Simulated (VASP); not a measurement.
Data:

```
CELL_PARAMETERS angstrom
      0.00000     3.72973     3.72973
      3.71108     0.00000     3.72973
      3.71108     3.72973     0.00000
ATOMIC_POSITIONS crystal
  K  0.25000 0.25000 0.25000
  K  0.75000 0.75000 0.75000
  S  0.00000 0.00000 0.00000
```

All values below come from PBE GGA, VASP's PBE PAW potentials (set 64) (plane waves; VASP 6.6.1). Settings: 480 eV cut-off, 6×6×6 Γ-centred mesh, Gaussian smearing of 0.050 eV, potentials K_sv S.

### Question
What does the run give for the energy per atom (σ→0)?

### Answer

```json
{
 "energy per atom (σ→0)": "-3.140 eV/atom"
}
```

The absolute energy has meaning only against runs of the same code, potentials and settings.

The compound is K2S in the antifluorite structure. This cell was strained or had an atom moved on purpose.
